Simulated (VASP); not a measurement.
A run of VASP 6.6.1 is set up as follows.

The input POSCAR:

```
KS2I
1.0
    3.9217060000      6.2502880000      0.0000000000
    3.9217060000     -6.2502880000      0.0000000000
    2.3784690000      0.0000000000     -5.5227420000
I K S
2 2 4
Direct
    0.9990000000      0.0010000000      0.7500000000
    0.0010000000      0.9990000000      0.2500000000
    0.3500000000      0.6500000000      0.7500000000
    0.6500000000      0.3500000000      0.2500000000
    0.3130000000      0.0830000000      0.8780000000
    0.9170000000      0.6870000000      0.6220000000
    0.6870000000      0.9170000000      0.1220000000
    0.0830000000      0.3130000000      0.3780000000
```

INCAR.step1

```
PREC = Accurate
ENCUT = 520
ISMEAR = -5
SIGMA = 0.1
LREAL = F
LASPH = T
NELM = 60
NBANDS = 38
GGA = PE
ALGO = Normal
EDIFF = 1E-4
LWAVE = T
LCHARG = F
```

INCAR.step2

```
PREC = Accurate
ENCUT = 520
EDIFF = 1E-7
ISMEAR = -5
SIGMA = 0.1
LREAL = F
LASPH = T
NELM = 60
ALGO = Normal
ISIF = 2
LWAVE = F
LCHARG = F
METAGGA = R2SCAN
LMIXTAU = T
NBANDS = 38
ISTART = 1
```

Contents of KPOINTS:

```
regular mesh
0
Gamma
  3 3 3
```

Potentials or basis: VASP PAW PBE potentials, release 64 (I, K_sv, S).

The run is started by

```console
$ cat potpaw_PBE.64/I/POTCAR potpaw_PBE.64/K_sv/POTCAR potpaw_PBE.64/S/POTCAR > POTCAR
$ cp INCAR.step1 INCAR
$ mpirun -np 1 vasp_std > vasp.out
$ cp INCAR.step2 INCAR
$ mpirun -np 1 vasp_std > vasp.out
```

Task: What does it give for the band gap on the k mesh?

Result: 0.07 eV, indirect (least direct gap 0.12 eV).

Task: Estimate the pressure.

Result: 7.1 GPa.

Task: Predict the largest force.

Result: 3.031 eV/Å.

Stress tensor (GPa, compression positive):
```
 3.60  0.00 -0.63
 0.00  4.68  0.00
-0.63  0.00 13.13
```

Caveat: the PAW data sets were made with another functional, which shifts forces and pressure a little; spin-orbit coupling is left out, which moves the levels of the heavy elements; an odd mesh through Γ misses points on the zone boundary, where band edges often lie.

The r2SCAN single point behind this (8 atoms in its input) took 4.6 min (wall time) on one MPI rank of Intel Xeon Platinum 8488C (Sapphire Rapids). The host was shared, so the time is rough.
